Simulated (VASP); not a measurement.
# Ba3PbO (Pm-3m) in VASP: further runs

The runs below take Ba3PbO through single point, with PBEsol.

All numbers are computed with VASP 6.6.1; they aren't measurements. Logs are shortened: lines on timing, memory, paths and dates and some standing lists are left out, and cuts for length are marked.

## 1. The cell of the first run

Symmetry: Pm-3m, No. 221, cubic system. Conventional cell: a = 5.376 Å, b = 5.376 Å, c = 5.376 Å, α = 90.00°, β = 90.00°, γ = 90.00°. Within 5.0 Å of Pb (site symmetry m-3m) lie 12 Ba at 3.80 Å and 8 O at 4.66 Å. O (site symmetry m-3m) has 6 Ba at 2.69 Å within 3.5 Å. Within 3.5 Å of Ba (site symmetry 4/mmm) lie 2 O at 2.69 Å.

## 2. Single point, PBEsol

File INCAR:

```
SYSTEM = Ba3PbO
ALGO     = Normal         ! electronic algorithm
EDIFF    = 1E-7           ! SCF threshold, eV
ENCUT    = 520            ! plane-wave cutoff, eV
GGA      = PS             ! functional
ISIF     = 2              ! what is computed and relaxed
ISMEAR   = -1             ! smearing method
LASPH    = .True.         ! aspherical terms in the spheres
LCHARG   = .False.        ! write CHGCAR
LREAL    = .False.        ! projectors in reciprocal space
LWAVE    = .False.        ! write WAVECAR
NBANDS   = 33             ! bands
NELM     = 80             ! most SCF steps
PREC     = Accurate       ! precision mode
SIGMA    = 0.05           ! smearing width, eV
```

File KPOINTS:

```
k-points
0
Gamma
  4 4 4
  0 0 0
```

File POSCAR:

```
Ba3PbO
1.0
    5.3757276968      0.0000000000      0.0000000000
    0.0000000000      5.3757276968      0.0000000000
    0.0000000000      0.0000000000      5.3757276968
Pb O Ba
1 1 3
Direct
    0.0000000000      0.0000000000      0.0000000000
    0.5000000000      0.5000000000      0.5000000000
    0.5000000000      0.5000000000      0.0000000000
    0.0000000000      0.5000000000      0.5000000000
    0.5000000000      0.0000000000      0.5000000000
```

Potentials or basis: VASP PAW PBE potentials, release 64 (Pb_d, O, Ba_sv).

Launch:

```console
$ cat potpaw_PBE.64/Pb_d/POTCAR potpaw_PBE.64/O/POTCAR potpaw_PBE.64/Ba_sv/POTCAR > POTCAR
$ mpirun -np 1 vasp_std > vasp.out
```

OUTCAR:

```text
SYSTEM = Ba3PbO
   EDIFF = 1E-7
   ENCUT = 520
   GGA = PS
   ISIF = 2
   ISMEAR = -1
   LASPH = .True.
   LREAL = .False.
   NELM = 80
   PREC = Accurate

 ion  position               nearest neighbor table
   1  0.000  0.000  0.000-   3 3.80   4 3.80   5 3.80   4 3.80   5 3.80   3 3.80   4 3.80   4 3.80
                             3 3.80   5 3.80   5 3.80   3 3.80
   2  0.500  0.500  0.500-   3 2.69   4 2.69   5 2.69   3 2.69   5 2.69   4 2.69
   3  0.500  0.500  0.000-   2 2.69   2 2.69   4 3.80   5 3.80   1 3.80   4 3.80   5 3.80   1 3.80
                             5 3.80   5 3.80   1 3.80   4 3.80   4 3.80   1 3.80
   4  0.000  0.500  0.500-   2 2.69   2 2.69   3 3.80   5 3.80   1 3.80   3 3.80   1 3.80   5 3.80
                             1 3.80   1 3.80   3 3.80   5 3.80   3 3.80   5 3.80
   5  0.500  0.000  0.500-   2 2.69   2 2.69   3 3.80   4 3.80   1 3.80   3 3.80   1 3.80   3 3.80
                             4 3.80   3 3.80   1 3.80   4 3.80   1 3.80   4 3.80

  LATTYP: Found a simple cubic cell.
 ALAT       =     5.3757276968

  Lattice vectors:

 A1 = (   5.3757276968,   0.0000000000,   0.0000000000)
 A2 = (   0.0000000000,   5.3757276968,   0.0000000000)
 A3 = (   0.0000000000,   0.0000000000,   5.3757276968)

Analysis of symmetry for initial positions (statically):
=====================================================================
 Subroutine PRICEL returns:
 Original cell was already a primitive cell.

 Routine SETGRP: Setting up the symmetry group for a
 simple cubic supercell.

 Subroutine GETGRP returns: Found 48 space group operations
 (whereof 48 operations were pure point group operations)
 out of a pool of 48 trial point group operations.

The static configuration has the point symmetry O_h .

Analysis of symmetry for dynamics (positions and initial velocities):
=====================================================================
 Subroutine PRICEL returns:
 Original cell was already a primitive cell.

 Routine SETGRP: Setting up the symmetry group for a
 simple cubic supercell.

 Subroutine GETGRP returns: Found 48 space group operations
 (whereof 48 operations were pure point group operations)
 out of a pool of 48 trial point group operations.

The dynamic configuration has the point symmetry O_h .

 Subroutine INISYM returns: Found 48 space group operations
 (whereof 48 operations are pure point group operations),
 and found     1 'primitive' translations

----------------------------------------------------------------------------------------

                                     Primitive cell

  volume of cell :     155.3502

  direct lattice vectors                    reciprocal lattice vectors
     5.375727697  0.000000000  0.000000000     0.186021327  0.000000000  0.000000000
     0.000000000  5.375727697  0.000000000     0.000000000  0.186021327  0.000000000
     0.000000000  0.000000000  5.375727697     0.000000000  0.000000000  0.186021327

  length of vectors
     5.375727697  5.375727697  5.375727697     0.186021327  0.186021327  0.186021327

  position of ions in fractional coordinates (direct lattice)
     0.000000000  0.000000000  0.000000000
     0.500000000  0.500000000  0.500000000
     0.500000000  0.500000000  0.000000000
     0.000000000  0.500000000  0.500000000
     0.500000000  0.000000000  0.500000000

  ion indices of the primitive-cell ions
   primitive index   ion index
                 1           1
                 2           2
                 3           3
                 4           4
                 5           5

----------------------------------------------------------------------------------------

 KPOINTS: k-points

Automatic generation of k-mesh.
 Grid dimensions read from file:
 generate k-points for:    4    4    4

 Generating k-lattice:

  Cartesian coordinates                     Fractional coordinates (reciprocal lattice)
     0.046505332  0.000000000  0.000000000     0.250000000  0.000000000  0.000000000
     0.000000000  0.046505332  0.000000000     0.000000000  0.250000000  0.000000000
     0.000000000  0.000000000  0.046505332     0.000000000  0.000000000  0.250000000

  Length of vectors
     0.046505332  0.046505332  0.046505332

  Shift w.r.t. Gamma in fractional coordinates (k-lattice)
     0.000000000  0.000000000  0.000000000

 Subroutine IBZKPT returns following result:
 ===========================================

 Found     10 irreducible k-points:

 Following reciprocal coordinates:
            Coordinates               Weight
  0.000000  0.000000  0.000000      1.000000
  0.250000  0.000000  0.000000      6.000000
  0.500000  0.000000  0.000000      3.000000
  0.250000  0.250000  0.000000     12.000000
  0.500000  0.250000  0.000000     12.000000
  0.500000  0.500000  0.000000      3.000000
  0.250000  0.250000  0.250000      8.000000
  0.500000  0.250000  0.250000     12.000000
  0.500000  0.500000  0.250000      6.000000
  0.500000  0.500000  0.500000      1.000000
   k-points           NKPTS =     10   k-points in BZ     NKDIM =     10   number of bands    NBANDS=     33
   number of dos      NEDOS =    301   number of ions     NIONS =      5
   total plane-waves  NPLWV =  64000
   dimension x,y,z NGX =    40 NGY =   40 NGZ =   40
   dimension x,y,z NGXF=    80 NGYF=   80 NGZF=   80
   ions per type =               1   1   3
   NGX,Y,Z   is equivalent  to a cutoff of  12.37, 12.37, 12.37 a.u.
   NGXF,Y,Z  is equivalent  to a cutoff of  24.74, 24.74, 24.74 a.u.
 SYSTEM =  Ba3PbO
   PREC   = accura    normal or accurate (medium, high low for compatibility)
   ISTART =      0    job   : 0-new  1-cont  2-samecut
   ICHARG =      2    charge: 1-file 2-atom 10-const
   ISPIN  =      1    spin polarized calculation?
   LNONCOLLINEAR =      F non collinear calculations
   LSORBIT =      F    spin-orbit coupling
   LASPH  =      T    aspherical Exc in radial PAW
   ENCUT  =  520.0 eV  38.22 Ry    6.18 a.u.  10.00 10.00 10.00*2*pi/ulx,y,z
   NELM   =     80;   NELMIN=  2; NELMDL= -5     # of ELM steps
   EDIFF  = 0.1E-06   stopping-criterion for ELM
   LREAL  =      F    real-space projection
   EDIFFG = 0.1E-05   stopping-criterion for IOM
   NSW    =      0    number of steps for IOM
   IBRION =     -1    ionic relax: 0-MD 1-quasi-New 2-CG
   NFREE  =      0    steps in history (QN), initial steepest desc. (CG)
   ISIF   =      2    stress and relaxation
   ISYM   =      2    0-nonsym 1-usesym 2-fastsym
   POTIM  = 0.5000    time-step for ionic-motion
   TEBEG  =    0.0;   TEEND  =   0.0 temperature during run
   PSTRESS=    0.0 pullay stress
   NELECT =      50.0000    total number of electrons
   NUPDOWN=      -1.0000    fix difference up-down
   EMIN   =  10.00;   EMAX   =-10.00  energy-range for DOS
   EFERMI =   0.00;   METHOD = LEGACY
   ISMEAR =    -1;   SIGMA  =   0.05  broadening in eV -4-tet -1-fermi 0-gaus
   EFERMI_NEDOS =   21; number of points for ismear=-14 and -15
   IALGO  =     38    algorithm
   IMIX   =      4    mixing-type and parameters
     AMIX     =   0.40;   BMIX     =  1.00
     AMIX_MAG =   1.60;   BMIX_MAG =  1.00
  volume/ion in A,a.u.               =      31.07       209.67
  Fermi-wavevector in a.u.,A,eV,Ry     =   1.121917  2.120117 17.125636  1.258699
  Thomas-Fermi vector in A             =   2.258574
   LORBIT       =      0    0 simple, 1 ext, 2 COOP (PROOUT), +10 PAW based schemes
   GGA     = PS    functional components
   LHFCALC =     F    Hartree Fock is set to
   AEXX    =    0.0000 exact exchange contribution
   IVDW    =     0    specifies the selected vdW correction
   LEPSILON=     F    determine dielectric tensor
   LRPA    =     F    only Hartree local field effects (RPA)
 non-spin polarized calculation
  energy-cutoff  :      520.00
  volume of cell :      155.35
 maximum number of plane-waves:      4224
 NGX is ok and might be reduce to    40
   NGX = 19   NGY = 19   NGZ = 19

 number of electron      50.0000001 magnetization

 Free energy of the ion-electron system (eV)
  ---------------------------------------------------
  ext. energy  EPLUGINS =         0.00000000
  ---------------------------------------------------
  free energy    TOTEN  =       -22.59983573 eV

  energy without entropy =      -22.59303684  energy(sigma->0) =      -22.59643629

 E-fermi :   4.0138     XC(G=0):  -9.4776

 val. band max:        3.9306151040   @ k =   0.5000   0.5000   0.5000
 cond. band min:       4.0245360395   @ k =   0.0000   0.0000   0.0000
 fundamental gap:      0.0939209355
 Fermi energy:         4.0138319065

 k-point     1 :       0.0000    0.0000    0.0000
  band No.  band energies     occupation
      1     -24.3512      2.00000
      2     -24.0340      2.00000
      3     -24.0340      2.00000
      4     -13.7120      2.00000
      5     -11.8079      2.00000
      6     -11.8079      2.00000
[... 25 lines left out ...]
     32       7.4415      0.00000
     33       7.6648      0.00000

 k-point     2 :       0.2500    0.0000    0.0000
  band No.  band energies     occupation
      1     -24.3110      2.00000
      2     -24.0727      2.00000
      3     -24.0333      2.00000
      4     -13.8572      2.00000
      5     -11.8166      2.00000
      6     -11.8166      2.00000
[... 25 lines left out ...]
     32       6.9942      0.00000
     33       7.8437      0.00000
[... 250 lines left out ...]
     32       7.1083      0.00000
     33       7.8693      0.00000

 k-point    10 :       0.5000    0.5000    0.5000
  band No.  band energies     occupation
      1     -24.1310      2.00000
      2     -24.1310      2.00000
      3     -24.1310      2.00000
      4     -14.5288      2.00000
      5     -11.8069      2.00000
      6     -11.8069      2.00000
[... 25 lines left out ...]
     32       6.2996      0.00000
     33       8.4180      0.00000

------------------------ aborting loop because EDIFF is reached ----------------------------------------

  FORCE on cell =-STRESS in cart. coord.  units (eV):
  Direction    XX          YY          ZZ          XY          YZ          ZX
  --------------------------------------------------------------------------------------
  -------------------------------------------------------------------------------------
  Total        1.7078274      1.7078274      1.7078274     -0.0000000     -0.0000000     -0.0000000
  in kB       17.6133827     17.6133827     17.6133827     -0.0000000     -0.0000000     -0.0000000
  external PRESSURE =      17.6133827 kB  Pullay stress =       0.0000000 kB

 VOLUME and BASIS-vectors are now :
 -----------------------------------------------------------------------------
  energy-cutoff  :      520.00
  volume of cell :      155.35
      direct lattice vectors                 reciprocal lattice vectors
     5.375727697  0.000000000  0.000000000     0.186021327  0.000000000  0.000000000
     0.000000000  5.375727697  0.000000000     0.000000000  0.186021327  0.000000000
     0.000000000  0.000000000  5.375727697     0.000000000  0.000000000  0.186021327

 POSITION                                       TOTAL-FORCE (eV/Angst)
 -----------------------------------------------------------------------------------
      0.00000      0.00000      0.00000         0.000000      0.000000      0.000000
      2.68786      2.68786      2.68786         0.000000      0.000000      0.000000
      2.68786      2.68786      0.00000         0.000000      0.000000      0.000000
      0.00000      2.68786      2.68786         0.000000      0.000000      0.000000
      2.68786      0.00000      2.68786         0.000000      0.000000      0.000000
 -----------------------------------------------------------------------------------
    total drift:                                0.000000      0.000000     -0.000000

  FREE ENERGIE OF THE ION-ELECTRON SYSTEM (eV)
  ---------------------------------------------------
  free  energy   TOTEN  =       -22.5998357287 eV

  energy  without entropy=      -22.5930368433  energy(sigma->0) =      -22.59643629
```

It took 39 s on 1 thread of Intel Xeon 6975P-C (Granite Rapids), shared host; peak memory 0.25 GiB.

Results:

```yaml
Free_energy: -22.5998 eV
Pressure: 1.8 GPa
Band_gap_on_the_k_mesh: zero (filled and empty bands touch)
```

Caveat: the PAW data sets were made with another functional, which shifts forces and pressure a little; spin-orbit coupling is left out, which moves the levels of the heavy elements.

## 3. Single point, PBEsol

This run uses another cell than the first one, of 31.70 Å³/atom, 1.020 times its volume.

File INCAR:

```
SYSTEM = Ba3PbO
PREC = Accurate ; ENCUT = 520
EDIFF = 1E-7 ; ISMEAR = -1
SIGMA = 0.05 ; LREAL = .FALSE.
LASPH = .TRUE. ; NELM = 100
ALGO = Normal ; ISIF = 2
LWAVE = .FALSE. ; LCHARG = .FALSE.
GGA = PS ; NBANDS = 33
```

File KPOINTS:

```
Automatic mesh
0
G
  4 4 4
  0 0 0
```

POSCAR, as its differences from that of step 2:

```diff
@@ -2,5 +2,5 @@
 1.0
-    5.3757276968      0.0000000000      0.0000000000
-    0.0000000000      5.3757276968      0.0000000000
-    0.0000000000      0.0000000000      5.3757276968
+    5.4120512831      0.0000000000      0.0000000000
+    0.0000000000      5.4120512831      0.0000000000
+    0.0000000000      0.0000000000      5.4120512831
 Pb O Ba
```

Potentials or basis: VASP PAW PBE potentials, release 64 (Pb_d, O, Ba_sv).

Launch:

```console
$ cat potpaw_PBE.64/Pb_d/POTCAR potpaw_PBE.64/O/POTCAR potpaw_PBE.64/Ba_sv/POTCAR > POTCAR
$ mpirun -np 1 vasp_std > vasp.out
```

OUTCAR:

```text
SYSTEM = Ba3PbO
   PREC = Accurate
   ENCUT = 520
   EDIFF = 1E-7
   ISMEAR = -1
   LREAL = .FALSE.
   LASPH = .TRUE.
   NELM = 100
   ISIF = 2
   GGA = PS

 ion  position               nearest neighbor table
   1  0.000  0.000  0.000-   3 3.83   4 3.83   5 3.83   4 3.83   5 3.83   3 3.83   4 3.83   4 3.83
                             3 3.83   5 3.83   5 3.83   3 3.83
   2  0.500  0.500  0.500-   3 2.71   4 2.71   5 2.71   3 2.71   5 2.71   4 2.71
[... 552 lines left out ...]
  -------------------------------------------------------------------------------------
  Total        0.8479433      0.8479433      0.8479433     -0.0000000     -0.0000000      0.0000000
  in kB        8.5702143      8.5702143      8.5702143     -0.0000000     -0.0000000      0.0000000
  external PRESSURE =       8.5702143 kB  Pullay stress =       0.0000000 kB

 VOLUME and BASIS-vectors are now :
 -----------------------------------------------------------------------------
  energy-cutoff  :      520.00
  volume of cell :      158.52
      direct lattice vectors                 reciprocal lattice vectors
     5.412051283  0.000000000  0.000000000     0.184772824  0.000000000  0.000000000
     0.000000000  5.412051283  0.000000000     0.000000000  0.184772824  0.000000000
     0.000000000  0.000000000  5.412051283     0.000000000  0.000000000  0.184772824

 POSITION                                       TOTAL-FORCE (eV/Angst)
 -----------------------------------------------------------------------------------
      0.00000      0.00000      0.00000         0.000000      0.000000      0.000000
      2.70603      2.70603      2.70603         0.000000      0.000000      0.000000
      2.70603      2.70603      0.00000         0.000000      0.000000      0.000000
      0.00000      2.70603      2.70603         0.000000      0.000000      0.000000
      2.70603      0.00000      2.70603         0.000000      0.000000      0.000000
 -----------------------------------------------------------------------------------
    total drift:                                0.000000      0.000000     -0.000000

  FREE ENERGIE OF THE ION-ELECTRON SYSTEM (eV)
  ---------------------------------------------------
  free  energy   TOTEN  =       -22.6264091161 eV

  energy  without entropy=      -22.6206596539  energy(sigma->0) =      -22.62353438
```

Run time: 39 s. Hardware: 1 thread of Intel Xeon 6975P-C (Granite Rapids), shared host; peak memory 0.26 GiB.

Results:

- Free energy: -22.6264 eV
- Pressure: 0.9 GPa
- Band gap on the k mesh: zero (filled and empty bands touch)

Caveat: the PAW data sets were made with another functional, which shifts forces and pressure a little; spin-orbit coupling is left out, which moves the levels of the heavy elements.
